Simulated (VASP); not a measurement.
# Li5Al3 (R-3m) in VASP: single point with r2SCAN

Aim: the single point of Li5Al3 with r2SCAN.

All numbers are computed with VASP 6.6.1; they aren't measurements. Logs are shortened: lines on timing, memory, paths and dates and some standing lists are left out, and cuts for length are marked.

### Step 1. The cell of the first run

It takes space group R-3m (No. 166, trigonal). The conventional cell has a = 5.677 Å, b = 5.677 Å, c = 14.072 Å, α = 90.00°, β = 90.00°, γ = 120.00°. Li (site symmetry -3m) has 6 Li at 2.84 Å and 6 Al at 2.86 Å within 3.7 Å. Li (site symmetry 2/m) has 8 Li at 2.84 to 2.86 Å and 4 Al at 2.86 Å within 3.7 Å. Li (site symmetry -3m) has 6 Al at 2.84 Å and 6 Li at 2.86 Å within 3.7 Å. Al (site symmetry 2/m) has 8 Li at 2.84 to 2.86 Å and 4 Al at 2.84 Å within 3.7 Å.

### Step 2. Single point, r2SCAN

POSCAR reads:

```
Li5Al3
1.0
    0.0317364767      4.0462752291      4.0462752291
    4.0462752291      0.0317364767      4.0462752291
    4.0462752291      4.0462752291      0.0317364767
Li Al
5 3
Direct
    0.0000000000      0.0000000000      0.0000000000
    0.0000000000      0.5000000000      0.5000000000
    0.5000000000      0.0000000000      0.5000000000
    0.5000000000      0.5000000000      0.0000000000
    0.5000000000      0.5000000000      0.5000000000
    0.0000000000      0.0000000000      0.5000000000
    0.0000000000      0.5000000000      0.0000000000
    0.5000000000      0.0000000000      0.0000000000
```

INCAR.step1 reads:

```
PREC = Accurate
ENCUT = 830
ISMEAR = 0
SIGMA = 0.1
LREAL = F
LASPH = T
NELM = 120
NBANDS = 22
GGA = PE
ALGO = Normal
EDIFF = 1E-5
LWAVE = T
LCHARG = F
GGA_COMPAT = F
```

INCAR.step2 reads:

```
PREC = Accurate
ENCUT = 830
EDIFF = 1E-6
ISMEAR = 0
SIGMA = 0.1
LREAL = F
LASPH = T
NELM = 120
ALGO = Normal
ISIF = 2
LWAVE = F
LCHARG = T
METAGGA = R2SCAN
LMIXTAU = T
LELF = T
LVHAR = T
NBANDS = 22
ISTART = 1
GGA_COMPAT = F
```

KPOINTS reads:

```
Automatic mesh
0
Gamma
  10 10 10
```

Potentials or basis: VASP PAW PBE potentials, release 64 (Li_sv, Al).

Started as:

```
$ cat potpaw_PBE.64/Li_sv/POTCAR potpaw_PBE.64/Al/POTCAR > POTCAR
$ cp INCAR.step1 INCAR
$ mpirun -np 1 vasp_std > vasp.out
$ cp INCAR.step2 INCAR
$ mpirun -np 1 vasp_std > vasp.out
```

OUTCAR:

```text
PREC = Accurate
   ENCUT = 830
   EDIFF = 1E-6
   ISMEAR = 0
   LREAL = F
   LASPH = T
   NELM = 120
   ISIF = 2
   METAGGA = R2SCAN
   ISTART = 1

 ion  position               nearest neighbor table
   1  0.000  0.000  0.000-   6 2.86   7 2.86   8 2.86   6 2.86   7 2.86   8 2.86
   2  0.000  0.500  0.500-   6 2.86   7 2.86   7 2.86   6 2.86
   3  0.500  0.000  0.500-   6 2.86   8 2.86   8 2.86   6 2.86
   4  0.500  0.500  0.000-   7 2.86   8 2.86   8 2.86   7 2.86
   5  0.500  0.500  0.500-   7 2.84   8 2.84   6 2.84   8 2.84   6 2.84   7 2.84
   6  0.000  0.000  0.500-   7 2.84   8 2.84   5 2.84   7 2.84   5 2.84   8 2.84   2 2.86   3 2.86
                             1 2.86   3 2.86   1 2.86   2 2.86
   7  0.000  0.500  0.000-   5 2.84   6 2.84   6 2.84   8 2.84   5 2.84   8 2.84   1 2.86   4 2.86
                             2 2.86   4 2.86   1 2.86   2 2.86
   8  0.500  0.000  0.000-   5 2.84   6 2.84   5 2.84   7 2.84   6 2.84   7 2.84   4 2.86   4 2.86
                             3 2.86   1 2.86   1 2.86   3 2.86

  LATTYP: Found a trigonal (rhomboedric) cell.
 ALAT       =     5.7223853124
 COS(alpha) =     0.5078277602

  Lattice vectors:

 A1 = (   0.0317364767,   4.0462752291,   4.0462752291)
 A2 = (   4.0462752291,   0.0317364767,   4.0462752291)
 A3 = (   4.0462752291,   4.0462752291,   0.0317364767)

Analysis of symmetry for initial positions (statically):
=====================================================================
 Subroutine PRICEL returns:
 Original cell was already a primitive cell.

 Routine SETGRP: Setting up the symmetry group for a
 trigonal (rhombohedral) supercell.

 Subroutine GETGRP returns: Found 12 space group operations
 (whereof 12 operations were pure point group operations)
 out of a pool of 12 trial point group operations.

The static configuration has the point symmetry D_3d.

Analysis of symmetry for dynamics (positions and initial velocities):
=====================================================================
 Subroutine PRICEL returns:
 Original cell was already a primitive cell.

 Routine SETGRP: Setting up the symmetry group for a
 trigonal (rhombohedral) supercell.

 Subroutine GETGRP returns: Found 12 space group operations
 (whereof 12 operations were pure point group operations)
 out of a pool of 12 trial point group operations.

The dynamic configuration has the point symmetry D_3d.

 Subroutine INISYM returns: Found 12 space group operations
 (whereof 12 operations are pure point group operations),
 and found     1 'primitive' translations

[... 114 lines left out ...]
   POTIM  = 0.5000    time-step for ionic-motion
   TEBEG  =    0.0;   TEEND  =   0.0 temperature during run
   PSTRESS=    0.0 pullay stress
   NELECT =      24.0000    total number of electrons
   NUPDOWN=      -1.0000    fix difference up-down
   EMIN   =  10.00;   EMAX   =-10.00  energy-range for DOS
   EFERMI =   0.00;   METHOD = LEGACY
   ISMEAR =     0;   SIGMA  =   0.10  broadening in eV -4-tet -1-fermi 0-gaus
   EFERMI_NEDOS =   21; number of points for ismear=-14 and -15
   IALGO  =     38    algorithm
   IMIX   =      4    mixing-type and parameters
     AMIX     =   0.40;   BMIX     =  1.00
     AMIX_MAG =   1.60;   BMIX_MAG =  1.00
  volume/ion in A,a.u.               =      16.37       110.45
  Fermi-wavevector in a.u.,A,eV,Ry     =   0.929950  1.757351 11.766420  0.864808
  Thomas-Fermi vector in A             =   2.056287
   LORBIT       =      0    0 simple, 1 ext, 2 COOP (PROOUT), +10 PAW based schemes
   METAGGA = R2SCAN    functional components
   LHFCALC =     F    Hartree Fock is set to
   AEXX    =    0.0000 exact exchange contribution
   IVDW    =     0    specifies the selected vdW correction
   LEPSILON=     F    determine dielectric tensor
   LRPA    =     F    only Hartree local field effects (RPA)
 non-spin polarized calculation
 Gauss-broadening in eV      SIGMA  =   0.10
  energy-cutoff  :      830.00
  volume of cell :      130.94
 maximum number of plane-waves:      7151
 NGX is ok and might be reduce to    54
   NGX = 27   NGY = 27   NGZ = 27

 number of electron      24.0000003 magnetization

 Free energy of the ion-electron system (eV)
  ---------------------------------------------------
  ext. energy  EPLUGINS =         0.00000000
  ---------------------------------------------------
  free energy    TOTEN  =       -32.87205630 eV

  energy without entropy =      -32.85776034  energy(sigma->0) =      -32.86490832

 E-fermi :   3.7542     XC(G=0):  -9.1794

 val. band max:        3.7533989854   @ k =  -0.2000   0.3000   0.2000
 cond. band min:       3.7662463129   @ k =   0.5000   0.3000   0.0000
 fundamental gap:      0.0128473276
 Fermi energy:         3.7542070241

 k-point     1 :       0.0000    0.0000    0.0000
  band No.  band energies     occupation
      1     -44.1107      2.00000
      2     -44.0873      2.00000
      3     -44.0873      2.00000
      4     -43.9667      2.00000
      5     -43.7122      2.00000
      6      -4.6546      2.00000
[... 589 lines left out ...]
     21       9.0786      0.00000
     22      10.4039      0.00000

 [... further k-points ...]

------------------------ aborting loop because EDIFF is reached ----------------------------------------

  FORCE on cell =-STRESS in cart. coord.  units (eV):
  Direction    XX          YY          ZZ          XY          YZ          ZX
  --------------------------------------------------------------------------------------
  -------------------------------------------------------------------------------------
  Total       -0.3479573     -0.3479573     -0.3479573      0.0007670      0.0007670      0.0007670
  in kB       -4.2577478     -4.2577478     -4.2577478      0.0093855      0.0093855      0.0093855
  external PRESSURE =      -4.2577478 kB  Pullay stress =       0.0000000 kB

 VOLUME and BASIS-vectors are now :
 -----------------------------------------------------------------------------
  energy-cutoff  :      830.00
  volume of cell :      130.94
      direct lattice vectors                 reciprocal lattice vectors
     0.031736477  4.046275229  4.046275229    -0.125033837  0.124060781  0.124060781
     4.046275229  0.031736477  4.046275229     0.124060781 -0.125033837  0.124060781
     4.046275229  4.046275229  0.031736477     0.124060781  0.124060781 -0.125033837

 POSITION                                       TOTAL-FORCE (eV/Angst)
 -----------------------------------------------------------------------------------
      0.00000      0.00000      0.00000        -0.000000     -0.000000      0.000000
      4.04628      2.03901      2.03901        -0.000000      0.000000      0.000000
      2.03901      4.04628      2.03901        -0.000000     -0.000000     -0.000000
      2.03901      2.03901      4.04628         0.000000      0.000000     -0.000000
      4.06214      4.06214      4.06214         0.000000     -0.000000      0.000000
      2.02314      2.02314      0.01587        -0.000000     -0.000000      0.000000
      2.02314      0.01587      2.02314        -0.000000     -0.000000      0.000000
      0.01587      2.02314      2.02314        -0.000000     -0.000000      0.000000
 -----------------------------------------------------------------------------------
    total drift:                                0.000000      0.000000      0.000000

  FREE ENERGIE OF THE ION-ELECTRON SYSTEM (eV)
  ---------------------------------------------------
  free  energy   TOTEN  =       -32.8720563038 eV

  energy  without entropy=      -32.8577603365  energy(sigma->0) =      -32.86490832
```

OUTCAR.step1:

```text
PREC = Accurate
   ENCUT = 830
   ISMEAR = 0
   LREAL = F
[... 849 lines left out ...]
      4.06214      4.06214      4.06214         0.000000     -0.000000      0.000000
      2.02314      2.02314      0.01587        -0.000000      0.000000     -0.000000
      2.02314      0.01587      2.02314        -0.000000      0.000000     -0.000000
      0.01587      2.02314      2.02314        -0.000000      0.000000     -0.000000
 -----------------------------------------------------------------------------------
    total drift:                                0.000000      0.000000      0.000000

  FREE ENERGIE OF THE ION-ELECTRON SYSTEM (eV)
  ---------------------------------------------------
  free  energy   TOTEN  =       -21.5580375289 eV

  energy  without entropy=      -21.5433871165  energy(sigma->0) =      -21.55071232
```

Wall time 53 min (1 thread of Intel Xeon Platinum 8488C (Sapphire Rapids), shared host); peak memory 0.74 GiB.

Results:

- Free energy: -32.8721 eV
- Pressure: -0.4 GPa
- Band gap on the k mesh: zero (bands 12 and 13 overlap by 2.13 eV)

Caveat: the PAW data sets were made with another functional, which shifts forces and pressure a little.
